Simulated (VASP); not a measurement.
A convergence study with VASP on Os (hcp): a few settings are varied, all else stays as given below, so the limit is that of these other settings. The cell's lengths are 1 % over those of the tabulated start and one atom is moved, so it is off equilibrium.

```
CELL_PARAMETERS angstrom
      1.37865    -2.38789     0.00000
      1.37865     2.38789     0.00000
      0.00000     0.00000     4.36320
ATOMIC_POSITIONS crystal
  Os 0.33333 0.66667 0.25000
  Os 0.68864 0.35531 0.75000
```

Calculation: PBE GGA, VASP's PBE PAW potentials (set 64) (plane waves; VASP). The last row used: LREAL = Auto, 600 eV cut-off, 13×13×8 Γ-centred mesh, first-order Methfessel-Paxton smearing of 0.10 eV, potentials Os.

```
setting                                        E (eV/atom)  pressure (GPa)  largest force (eV/Å)  plane waves
---------------------------------------------  -----------  --------------  --------------------  -----------
ENCUT = 300, LREAL = .FALSE., PREC = Normal       -11.2326           -4.23                 0.492          349
ENCUT = 400, LREAL = .FALSE., PREC = Normal       -11.2410           -2.52                 0.496          541
ENCUT = 500, LREAL = .FALSE., PREC = Normal       -11.2416           -2.49                 0.496          747
ENCUT = 600, LREAL = .FALSE., PREC = Normal       -11.2427           -2.35                 0.497          990
ENCUT = 500, LREAL = .FALSE., PREC = Accurate     -11.2416           -2.49                 0.496          747
ENCUT = 600, LREAL = .FALSE., PREC = Accurate     -11.2427           -2.35                 0.497          990
ENCUT = 300, LREAL = Auto, PREC = Normal          -11.2330           -4.22                 0.492          349
ENCUT = 400, LREAL = Auto, PREC = Normal          -11.2400           -2.58                 0.496          541
ENCUT = 500, LREAL = Auto, PREC = Normal          -11.2412           -2.49                 0.497          747
ENCUT = 600, LREAL = Auto, PREC = Normal          -11.2426           -2.36                 0.498          990
ENCUT = 300, LREAL = Auto, PREC = Accurate        -11.2330           -4.21                 0.492          349
ENCUT = 400, LREAL = Auto, PREC = Accurate        -11.2407           -2.55                 0.493          541
ENCUT = 500, LREAL = Auto, PREC = Accurate        -11.2415           -2.48                 0.496          747
ENCUT = 600, LREAL = Auto, PREC = Accurate        -11.2428           -2.35                 0.497          990
```

Left out are rungs that failed or repeat a setting and relaxations that didn't move; long series are thinned to 24 rows.

The compound is Os in the hcp structure. The cell was not relaxed at this level, it is distorted from the ideal structure.
